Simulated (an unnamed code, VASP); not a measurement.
# Al2SnSeS3 (1T-SnS2 under Al2SSe, AA) in two plane-wave programs, part 2 of 2

Aim: how closely do two programs agree when they are given the same cell, functional and k mesh? The cell is taken from a series of runs on this material, whose earlier steps may have relaxed, scaled, displaced or heated it; both programs get it as it stands.

VASP 6.6.1 and the unnamed code.

So far: Set-up; VASP: single point, PBE with D3(BJ).

### Step 3. The unnamed code: single point, PBE with D3(BJ)

Level of this step: the unnamed code beside VASP: Kohn-Sham DFT, plane waves, PBE with D3(BJ) (unnamed code).

The unnamed code runs on its default PAW (the set named soft_2) files.

The same cell, functional, mesh and smearing now go to the unnamed code, which takes its cutoff from its data sets.

The input, input.yaml:

```yaml
crystal:
  lattice:
    - [3.6480057256, 0.0, 0.0]
    - [-1.8240028628, 3.1592656316, 0.0]
    - [0.0, 0.0, 29.4775822458]
  atoms:
    - { symbol: S, position: [0.6666666667, 0.3333333333, 0.3053167633] }
    - { symbol: Sn, position: [0.0, 0.0, 0.3558523078] }
    - { symbol: S, position: [0.3333333333, 0.6666666667, 0.4063897718] }
    - { symbol: Se, position: [0.3333333333, 0.6666666667, 0.5315649655] }
    - { symbol: Al, position: [0.0, 0.0, 0.5727289075] }
    - { symbol: Al, position: [0.0, 0.0, 0.659877032] }
    - { symbol: S, position: [0.3333333333, 0.6666666667, 0.6946832367] }
kpoints:
  mp_grid: { grid: [18, 18, 1] }
  band_path:
    path: [[0, 0, 0], [0.5, 0, 0], [0.33333333, 0.33333333, 0], [0, 0, 0]]
    npoints: 16
hamiltonian:
  xc: pbe
  dispersion: d3bj
scf:
  occupations: { method: fermi_dirac, width: 0.05 }
  convergence: { dr2_threshold: 1.0e-10 }
efield:
  axis: 3
  dipole_correction: true
  ramp_position: 0.97
  ramp_width: 0.06
  amplitude: 0
output:
  dos: { projected: true, e_range: [-6, 5] }
  bader: true
  write_potential: true
  write_density: true
  volumetric_format: npy
  elf: true
```

Launch:

```console
> dft run input.yaml --threads 4 --pin off --max-ram 6144MiB --backend cpu --events-out ev --progress --plain --runs-dir out
```

Numbers of over 12 decimals in the logs are rounded to 6 here.

Output:

```text
Engine: dft, aarch64-unknown-linux-gnu
Pseudopotentials: kind: paw
Pseudopotential: S, paw, valence charge 6, recommended cutoff 420 eV (normal), S.paw
Pseudopotential: Sn, paw, valence charge 14, recommended cutoff 420 eV (normal), Sn.paw
Pseudopotential: Se, paw, valence charge 16, recommended cutoff 420 eV (normal), Se.paw
Pseudopotential: Al, paw, valence charge 3, recommended cutoff 420 eV (normal), Al.paw
Functional definition: PBE
  parameter kappa = 0.804
  parameter beta = 0.066725
  exchange = pbe_x(kappa = kappa, mu = beta*pi^2/3)
  correlation = pbe_c(beta = beta)
Crystal: 7 atoms, lattice volume = 339.730 Å³
Basis set: ecut = 420 eV, 6519 PW (Γ)
Bands: 34, of which v1, the nominal top of the filled ones, is band 27 counted from 1 (26 counted from 0)
Symmetry: 6 space group operations
Space group: P3m1 (ITA 156), of the structure as read, at distance tolerance 7.0e-5 Å
k-points: 37 of 324 (time reversal used)
Non-local potential: S, projectors of the file, l = 0: 2, l = 1: 2, l = 2: 2
Non-local potential: Sn, projectors of the file, l = 0: 2, l = 1: 2, l = 2: 2, l = 3: 2
Non-local potential: Se, projectors of the file, l = 0: 2, l = 1: 2, l = 2: 3, l = 3: 1
Non-local potential: Al, projectors of the file, l = 0: 2, l = 1: 2, l = 2: 1
PAW form: soft (Blöchl's): semilocal exchange-correlation on the pseudo side does not see the compensation charge
PAW one-centre angular grid: S, 110 points (default); XC on 64 Gauss nodes
PAW one-centre angular grid: Sn, 590 points (default); XC on 64 Gauss nodes
PAW one-centre angular grid: Se, 590 points (default); XC on 64 Gauss nodes
PAW one-centre angular grid: Al, 110 points (default); XC on 64 Gauss nodes
Initial density: superposition of atomic densities (neutral atoms: chi_scale 0, normalization atom), corrected by the library's trained network
Initial wavefunctions: pseudopotential atomic-orbital guess
Functional: x = pbe(κ = 0.804, μ = 0.219515), c = pbe(β = 0.066725)
SCF iter   1: F=—  HF=-15280.476110 eV  |F-HF|=—  |Δ(HF+E_count)|=         —  Δρ=1.47e-3  dr2=6.11e-2  ethr=1.77e-3  p=0.045 e·Å  D=2.41e-2 V/Å  ΔV_dip=-0.71 eV  dr2_dipole=1.20e-2  V_vac-E_F(+/−)=5.07/5.78 eV  ⟨swp⟩=11.4  Hψ=7428  notcnv=0  defer=2
efield: sawtooth ramp at fractional position 0.9700 (set: `efield.ramp_position`, or a place that a band, a saddle search or an elastic batch's reference lends), width 0.0600; the density the first Hamiltonian is built on has a dipole p = 0.045 e·Å; the dipole correction subtracts the counter field D = 2.41e-2 V/Å, which shifts the + side's vacuum level by -0.71 eV against the − side's; the planar-averaged density in the ramp window peaks in size at 9.5e-6 e/Å³
preconditioner: auto → Resta (q_TF=auto, 2.008 Å⁻¹)  ε∞=2.7  [insulator: Δε(μ)=1.529 eV  Ē_g=9.132 eV  σ=0.050 eV  W_gap=1.00  n_scr=36 (ndim 8)  ℏωp=11.7 eV  f_vac=0.505  D(μ)=0.00/eV (n_scr^D=0)  ε∞_Penn≈2.7  vacuum switching on, ρ_ref=6.0e-3 e/Å³]
SCF iter   2: F=—  HF=-15280.458887 eV  |F-HF|=—  |Δ(HF+E_count)|=   1.72e-2  Δρ=1.02e-3  dr2=1.37e-2  ethr=1.13e-4  p=0.005 e·Å  D=2.82e-3 V/Å  ΔV_dip=-0.08 eV  dr2_dipole=4.71e-4  V_vac-E_F(+/−)=5.48/5.56 eV  ⟨swp⟩=3.0  Hψ=2040  notcnv=0  defer=71
SCF iter   3: F=—  HF=-15280.456101 eV  |F-HF|=—  |Δ(HF+E_count)|=   2.79e-3  Δρ=4.86e-4  dr2=5.18e-3  ethr=2.54e-5  p=0.014 e·Å  D=7.55e-3 V/Å  ΔV_dip=-0.22 eV  dr2_dipole=2.11e-3  V_vac-E_F(+/−)=5.42/5.64 eV  ⟨swp⟩=2.1  Hψ=1697  notcnv=0  defer=71
SCF iter   4: F=—  HF=-15280.455062 eV  |F-HF|=—  |Δ(HF+E_count)|=   1.04e-3  Δρ=3.40e-4  dr2=2.16e-3  ethr=9.59e-6  p=-0.003 e·Å  D=-1.70e-3 V/Å  ΔV_dip=0.05 eV  dr2_dipole=2.13e-4  V_vac-E_F(+/−)=5.55/5.50 eV  ⟨swp⟩=2.2  Hψ=1710  notcnv=0  defer=71
SCF iter   5: F=—  HF=-15280.454841 eV  |F-HF|=—  |Δ(HF+E_count)|=   2.21e-4  Δρ=1.55e-4  dr2=2.13e-4  ethr=4.00e-6  p=-0.003 e·Å  D=-1.36e-3 V/Å  ΔV_dip=0.04 eV  dr2_dipole=1.80e-6  V_vac-E_F(+/−)=5.57/5.53 eV  ⟨swp⟩=2.3  Hψ=1742  notcnv=0  defer=60
SCF iter   6: F=—  HF=-15280.454875 eV  |F-HF|=—  |Δ(HF+E_count)|=   3.38e-5  Δρ=7.07e-5  dr2=3.06e-5  ethr=3.95e-7  p=-0.002 e·Å  D=-1.22e-3 V/Å  ΔV_dip=0.04 eV  dr2_dipole=1.60e-7  V_vac-E_F(+/−)=5.56/5.52 eV  ⟨swp⟩=2.0  Hψ=1627  notcnv=0  defer=60
SCF iter   7: F=—  HF=-15280.454893 eV  |F-HF|=—  |Δ(HF+E_count)|=   1.84e-5  Δρ=2.08e-5  dr2=1.49e-6  ethr=5.67e-8  p=-0.002 e·Å  D=-1.32e-3 V/Å  ΔV_dip=0.04 eV  dr2_dipole=8.42e-9  V_vac-E_F(+/−)=5.56/5.52 eV  ⟨swp⟩=2.0  Hψ=1595  notcnv=0  defer=60
SCF iter   8: F=—  HF=-15280.454861 eV  |F-HF|=—  |Δ(HF+E_count)|=   3.17e-5  Δρ=6.39e-6  dr2=1.33e-7  ethr=2.76e-9  p=-0.002 e·Å  D=-1.30e-3 V/Å  ΔV_dip=0.04 eV  dr2_dipole=7.87e-10  V_vac-E_F(+/−)=5.56/5.52 eV  ⟨swp⟩=2.2  Hψ=1945  notcnv=0  defer=60
SCF iter   9: F=—  HF=-15280.454862 eV  |F-HF|=—  |Δ(HF+E_count)|=   1.56e-7  Δρ=1.66e-6  dr2=8.15e-9  ethr=2.46e-10  p=-0.002 e·Å  D=-1.29e-3 V/Å  ΔV_dip=0.04 eV  dr2_dipole=2.66e-10  V_vac-E_F(+/−)=5.56/5.52 eV  ⟨swp⟩=2.4  Hψ=2172  notcnv=0  defer=60
SCF iter  10: F=—  HF=-15280.454862 eV  |F-HF|=—  |Δ(HF+E_count)|=   1.12e-8  Δρ=4.30e-7  dr2=8.92e-10  ethr=1.51e-11  p=-0.002 e·Å  D=-1.29e-3 V/Å  ΔV_dip=0.04 eV  dr2_dipole=7.61e-12  V_vac-E_F(+/−)=5.56/5.52 eV  ⟨swp⟩=2.0  Hψ=2189  notcnv=0  defer=60
SCF iter  11: F=—  HF=-15280.454862 eV  |F-HF|=—  |Δ(HF+E_count)|=  3.18e-10  Δρ=1.37e-7  dr2=1.43e-10  ethr=1.65e-12  p=-0.002 e·Å  D=-1.29e-3 V/Å  ΔV_dip=0.04 eV  dr2_dipole=1.68e-11  V_vac-E_F(+/−)=5.56/5.52 eV  ⟨swp⟩=2.0  Hψ=2189  notcnv=0  defer=60
SCF iter  12: F=-15280.454862 eV  HF=-15280.454862 eV  |F-HF|=5.46e-12  |Δ(HF+E_count)|=  1.40e-10  Δρ=5.97e-8  dr2=1.95e-11  ethr=1.00e-12  p=-0.002 e·Å  D=-1.28e-3 V/Å  ΔV_dip=0.04 eV  dr2_dipole=2.94e-12  V_vac-E_F(+/−)=5.56/5.52 eV  ⟨swp⟩=12.7  Hψ=3864  notcnv=0
SCF 1 converged in 12 iterations: F = -15280.454862 eV  dr2 = 1.95e-11
  greatest PAW one-centre occupation: 1.000 electrons in one spin orbital (limit 2), on the Se atom at site 3 (counted from 0), in its partial waves of l = 2
NSCF: frozen V_eff on 49 k-points
efield: sawtooth ramp at fractional position 0.9700 (kept from the solve that this one continues, or follows in the run), width 0.0600; the density the first Hamiltonian is built on has a dipole p = -0.002 e·Å; the dipole correction subtracts the counter field D = -1.28e-3 V/Å, which shifts the + side's vacuum level by +0.04 eV against the − side's; the planar-averaged density in the ramp window peaks in size at 4.8e-6 e/Å³
WARN: The output density's exchange-correlation potential varies sharply where the density is thin. Do not read a vacuum level from v_tot or v_xc, or from such a field of the output density. On a cell that repeats whose density bears no net charge and no dipole along the vacuum's axis use v_es (v_loc + v_h of the components); under efield.dipole_correction with no amplitude use v_es + v_field, which holds any externa [...]
SCF converged after 12 iterations
Free energy (F): -15280.454862 eV
Harris-Foulkes:  -15280.454862 eV  (|F-HF|=5.46e-12)
Internal energy: -15280.454823 eV  (E = F + TS)
E sigma→0 (E₀):  -15280.454842 eV
Entropy (-TS):   -0.000039 eV (-0.006 meV/atom)
Fermi energy:    0.020237 eV
Dipole field:    D = -0.001287 V/Å  (p = -0.002416 e·Å, saw-weighted, corrected)
Work function:   Φ+ = 5.5618 eV   Φ− = 5.5239 eV
Levels:          The Fermi level and band energies are counted from a zero that moves with the ramp; work functions are not
--- Per-component energies (eV) ---
  E_band       = -881.007823
  E_kinetic    = 671.609624
  E_local      = -40148.297801  (includes V_loc(G=0)·N_el)
  E_nonlocal   = -519.865043
  E_hartree    = 19897.507101
  E_xc         = -855.215073
  E_vxc        = -511.775460  (∫ρ·V_xc dr)
  E_paw        = -8789.287191  (= ΣΔE_a)
  E_vpaw       = -167.640804  (= ΣTr[D̂ρ^β])
  E_aug_tail   = -0.000581  (compensation charges beyond the density's cutoff)
  E_efield     = 0.000002  (sawtooth field / dipole correction)
  E_vefield    = -0.052220  (∫n·V_field dr)
  E_ewald      = 14464.821225
  E_disp       = -1.727086  (pairwise vdW)
  E_smearing   = -0.000039  (= −TS)
  E_closure    = 0.000000  (closes the sum)
  Σ components = -15280.454862   (vs F -15280.454862, Δ=0.00e0)
--- Band table (eV; the first three rows and the last of 37) ---
  k-point 0: bands = [... 23 lower, -1.2807, -0.7508, -0.7508, -0.6350, 1.3192, 2.6884, 2.7479, 3.6572, ... 3 higher]
  k-point 1: bands = [... 23 lower, -1.2414, -1.0156, -0.8013, -0.5785, 1.4681, 2.8893, 2.9270, 3.8646, ... 3 higher]
  k-point 2: bands = [... 23 lower, -1.5852, -1.2022, -0.9392, -0.5095, 1.7310, 3.2669, 3.3377, 4.0395, ... 3 higher]
  k-point 36: bands = [... 23 lower, -2.2144, -1.8980, -1.6634, -1.2921, 1.4286, 1.6241, 3.8798, 4.0962, ... 3 higher]
--- Bader charges: 7 sites ---
  site symbol  charge [e]  shift [e] shared [e]
     0      S     -0.7811     0.0006    -0.7811
     1     Sn      1.5603     0.0013     1.5603
     2      S     -0.7832     0.0006    -0.7832
     3     Se     -1.4325     0.0003    -1.4325
     4     Al      1.7285     0.0108     1.5567
     5     Al      1.5086     0.0029     1.4047
     6      S     -1.5219     0.0000    -1.5250
  maxima off the nuclei: 1, with 0.2788 electrons
  on the straight line to a nucleus their density falls by 5.0e-4 of itself; PAW files or a low cutoff
  can make one that falls by little (a run on other files and one at a higher cutoff tell): if they did, read the shared
  charge, to which what the maxima have on the atom's side is counted
  estimated error of the sums over rays = 4.9e-4 e
```

Elapsed: 44 s, on 4 threads of Arm Neoverse V1, shared host; peak memory 0.91 GiB.

In the SCF lines HF is the Harris–Foulkes energy and dr2 the Hartree energy of the density residual, in eV; the loop may stop once dr2 is under the threshold and the program's other checks hold. Hψ counts applications of the Hamiltonian.

### Step 4. Side by side

Known differences besides the potentials themselves: the data sets hold 54 valence electrons in the unnamed code (on its default PAW (the set named soft_2) files) and 44 in VASP; the cutoff is 420 eV in the unnamed code and 400 eV in VASP. Total energies have different zeros and are not compared.

Both answers:

| quantity | unnamed code | VASP | difference |
| --- | --- | --- | --- |
| gap on the k mesh (eV) | 0.794 | 0.812 | -0.018 |

A gap on the mesh is an upper bound, since the band edges may lie between its points. Where the cell holds vacuum, a pressure given here is an average over it and none of the material.

### Step 5. Outcome

| Item | Value |
| --- | --- |
| difference in gap on the k mesh (single point, PBE with D3(BJ)) | -0.018 eV |

The difference in gap on the k mesh is -0.018 eV (single point, PBE with D3(BJ)), within the 0.08 eV picked in this series as the mark of a large difference. The data sets hold unlike numbers of valence electrons (54 in the unnamed code and 44 in VASP), so part of the differences may come from the potentials. Such differences can come from data sets, numerical settings and the points named under the comparisons, not from the functional's error against experiment.

[Lines on the potential files, build, host, timing and source positions are cut from VASP's logs without a mark.]

[Logs are printed without paths, hosts, clocks, repeated set-up lines and the standing remarks that a program may print on its own settings, such as how far it seeks lower states.]

[Hosts, paths, dates, database ids (printed as entryN), source tags and the programs' standing remarks are cut or masked in the printed files.]

[VASP runs that did not converge can be left out without a line of their own.]
